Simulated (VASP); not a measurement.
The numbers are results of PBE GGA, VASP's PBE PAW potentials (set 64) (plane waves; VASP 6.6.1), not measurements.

VASP input:

**POSCAR**
```
Tl
3.5929190
  0.4999999743  -0.8660253913   0.0000000000
  0.4999999743   0.8660253913   0.0000000000
  0.0000000000   0.0000000000   1.5658801870
Tl
2
Cart
  0.4999999743   0.2886757078   0.3914700467
  0.4999999743  -0.2886757078   1.1744101402
```

INCAR:
```
! general
SYSTEM   =  Tl
PREC     =  Accurate
ENCUT    =  520
LREAL    =  .False.
LASPH    =  .True.
ICHARG   =  11

! electronic loop
EDIFF    =  1E-7
NELM     =  100
ALGO     =  Normal
LMAXMIX  =  4

! smearing
ISMEAR   =  0
SIGMA    =  0.05

! functional
GGA      =  PE

! output
LWAVE    =  .False.
LCHARG   =  .False.
LORBIT   =  11
```

**KPOINTS**
```
k-points along high-symmetry lines
10
Line-mode
Reciprocal
  0.000000   0.000000   0.000000 ! GAMMA
 -0.000000   0.500000   0.000000 ! M

 -0.000000   0.500000   0.000000 ! M
 -0.333333   0.666667   0.000000 ! K

 -0.333333   0.666667   0.000000 ! K
  0.000000   0.000000   0.000000 ! GAMMA

  0.000000   0.000000   0.000000 ! GAMMA
  0.000000   0.000000   0.500000 ! A

  0.000000   0.000000   0.500000 ! A
 -0.000000   0.500000   0.500000 ! L

 -0.000000   0.500000   0.500000 ! L
 -0.333333   0.666667   0.500000 ! H

 -0.333333   0.666667   0.500000 ! H
  0.000000   0.000000   0.500000 ! A

 -0.000000   0.500000   0.500000 ! L
 -0.000000   0.500000   0.000000 ! M

 -0.333333   0.666667   0.500000 ! H
 -0.333333   0.666667   0.000000 ! K
```

POTCAR, in this order: Tl_d (PBE.64 set). Program: vasp_std. Read from the step before: CHGCAR.

What VASP printed:

File OUTCAR:
```
 ion  position               nearest neighbor table
   1  0.333  0.667  0.250-   2 3.50   2 3.50   2 3.50   2 3.50   2 3.50   2 3.50
   2  0.667  0.333  0.750-   1 3.50   1 3.50   1 3.50   1 3.50   1 3.50   1 3.50
  LATTYP: Found a hexagonal cell.
 ALAT       =     3.5929189152
 C/A-ratio  =     1.5658802240
 Subroutine PRICEL returns:
 Original cell was already a primitive cell.
 Subroutine GETGRP returns: Found 24 space group operations
The static configuration has the point symmetry D_3d.
 The point group associated with its full space group is D_6h.
The dynamic configuration has the point symmetry D_3d.
 Subroutine INISYM returns: Found 24 space group operations
   k-points           NKPTS =     90   k-points in BZ     NKDIM =     90   number of bands    NBANDS=     17
   number of dos      NEDOS =    301   number of ions     NIONS =      2
   total plane-waves  NPLWV =  32928
   dimension x,y,z NGX =    28 NGY =   28 NGZ =   42
   dimension x,y,z NGXF=    56 NGYF=   56 NGZF=   84
   ions per type =               2
   PREC   = accura    normal or accurate (medium, high low for compatibility)
   ISTART =      0    job   : 0-new  1-cont  2-samecut
   ICHARG =     11    charge: 1-file 2-atom 10-const
   ISPIN  =      1    spin polarized calculation?
   LNONCOLLINEAR =      F non collinear calculations
   LSORBIT =      F    spin-orbit coupling
   INIWAV =      1    electr: 0-lowe 1-rand  2-diag
   ENCUT  =  520.0 eV  38.22 Ry    6.18 a.u.   6.68  6.68 10.46*2*pi/ulx,y,z
   NELM   =    100;   NELMIN=  2; NELMDL= -5     # of ELM steps
   EDIFF  = 0.1E-06   stopping-criterion for ELM
   LREAL  =      F    real-space projection
   NLSPLINE    = F    spline interpolate recip. space projectors
   LMAXMIX     =    4 max onsite mixed and CHGCAR
   VOSKOWN=      0    Vosko Wilk Nusair interpolation
   EDIFFG = 0.1E-05   stopping-criterion for IOM
   NSW    =      0    number of steps for IOM
   NBLOCK =      1;   KBLOCK =      1    inner block; outer block
   IBRION =     -1    ionic relax: 0-MD 1-quasi-New 2-CG
   NFREE  =      0    steps in history (QN), initial steepest desc. (CG)
   ISIF   =      2    stress and relaxation
   ISYM   =      2    0-nonsym 1-usesym 2-fastsym
   TEIN   =    0.0    initial temperature
   TEBEG  =    0.0;   TEEND  =   0.0 temperature during run
   SMASS  =  -3.00    Nose mass-parameter (am)
   PSTRESS=    0.0 pullay stress
   NELECT =      26.0000    total number of electrons
   EFERMI =   0.00;   METHOD = LEGACY
   ISMEAR =     0;   SIGMA  =   0.05  broadening in eV -4-tet -1-fermi 0-gaus
   IALGO  =     38    algorithm
   LDIAG  =      T    sub-space diagonalisation (order eigenvalues)
   IMIX   =      4    mixing-type and parameters
     AMIX     =   0.40;   BMIX     =  1.00
     AMIX_MAG =   1.60;   BMIX_MAG =  1.00
     AMIN     =   0.10
   GGA     = PE    functional components
   VOSKOWN =     0    Vosko Wilk Nusair interpolation
   LHFCALC =     F    Hartree Fock is set to
   LHFONE  =     F    Hartree Fock one center treatment
   AEXX    =    0.0000 exact exchange contribution
   IVDW    =     0    specifies the selected vdW correction
   LEPSILON=     F    determine dielectric tensor
   LRPA    =     F    only Hartree local field effects (RPA)
  energy-cutoff  :      520.00
  volume of cell :       62.90
      direct lattice vectors                 reciprocal lattice vectors
     1.796459408 -3.111559083  0.000000000     0.278325242 -0.160691148  0.000000000
     1.796459408  3.111559083  0.000000000     0.278325242  0.160691148  0.000000000
     0.000000000  0.000000000  5.626080675     0.000000000  0.000000000  0.177743630
 k-point     1 :   0.0000 0.0000 0.0000  plane waves:    1701
 k-point     2 :   0.0000 0.0556 0.0000  plane waves:    1715
 k-point     3 :   0.0000 0.1111 0.0000  plane waves:    1721
 k-point     4 :   0.0000 0.1667 0.0000  plane waves:    1709
 k-point     5 :   0.0000 0.2222 0.0000  plane waves:    1692
 k-point     6 :   0.0000 0.2778 0.0000  plane waves:    1694
 k-point     7 :   0.0000 0.3333 0.0000  plane waves:    1686
 k-point     8 :   0.0000 0.3889 0.0000  plane waves:    1684
...
```

**OSZICAR**
```
       N       E                     dE             d eps       ncg     rms          rms(c)
DAV:   1     0.125983555719E+03    0.12598E+03   -0.14365E+04  3076   0.142E+03
DAV:   2    -0.297623530934E+01   -0.12896E+03   -0.12741E+03  3263   0.291E+02
DAV:   3    -0.509265881004E+01   -0.21164E+01   -0.20992E+01  3738   0.329E+01
DAV:   4    -0.510617015286E+01   -0.13511E-01   -0.13510E-01  3454   0.251E+00
DAV:   5    -0.510632945113E+01   -0.15930E-03   -0.15930E-03  3621   0.284E-01
DAV:   6    -0.510633234308E+01   -0.28919E-05   -0.28923E-05  3532   0.360E-02
DAV:   7    -0.510633241164E+01   -0.68568E-07   -0.68249E-07  3514   0.546E-03
   1 F= -.51063324E+01 E0= -.51059895E+01  d E =-.685777E-03
```

OUTCAR:
```
 val. band max:        5.0930013602   @ k =  -0.2593   0.5185   0.5000

 cond. band min:       5.1432311842   @ k =  -0.3333   0.6667   0.3333



 k-point     1 :       0.0000    0.0000    0.0000
  band No.  band energies     occupation
      1      -6.0026      2.00000
      2      -5.8334      2.00000
      3      -5.8334      2.00000
      4      -5.8318      2.00000
      5      -5.7903      2.00000
      6      -5.7903      2.00000
      7      -5.7648      2.00000
      8      -5.7648      2.00000
      9      -5.4756      2.00000
     10      -5.4756      2.00000
     11      -3.8082      2.00000
     12       0.6520      2.00000
     13       3.2218      2.00000
     14      12.7527      0.00000
     15      12.7527      0.00000
     16      14.6916      0.00000
     17      14.6917      0.00000

 k-point     2 :       0.0000    0.0556    0.0000
  band No.  band energies     occupation
      1      -5.9955      2.00000
      2      -5.8557      2.00000
      3      -5.8235      2.00000
      4      -5.8075      2.00000
      5      -5.7900      2.00000
      6      -5.7809      2.00000
      7      -5.7702      2.00000
      8      -5.7697      2.00000
      9      -5.4848      2.00000
     10      -5.4734      2.00000
     11      -3.7558      2.00000
     12       0.6857      2.00000
     13       3.2883      2.00000
     14      12.0661      0.00000
     15      12.4926      0.00000
     16      14.1449      0.00000
     17      14.8501      0.00000

 k-point     3 :       0.0000    0.1111    0.0000
  band No.  band energies     occupation
      1      -5.9808      2.00000
      2      -5.8742      2.00000
      3      -5.7946      2.00000
      4      -5.7927      2.00000
      5      -5.7861      2.00000
      6      -5.7830      2.00000
      7      -5.7749      2.00000
      8      -5.7538      2.00000
      9      -5.5101      2.00000
     10      -5.4676      2.00000
     11      -3.5976      2.00000
     12       0.7869      2.00000
...
```

The density is held fixed in this step, so its total energy and stress have no physical meaning. Unless said otherwise, spin-orbit coupling is left out, though it shifts the bands of the heavy elements here.

The crystal is Tl in the hcp structure, a metal. The "val. band max" and "cond. band min" in the output are only the highest filled and lowest empty levels at the k-points sampled along the path, so their spacing is no band gap. It was relaxed first, which changed the volume by +10 %.
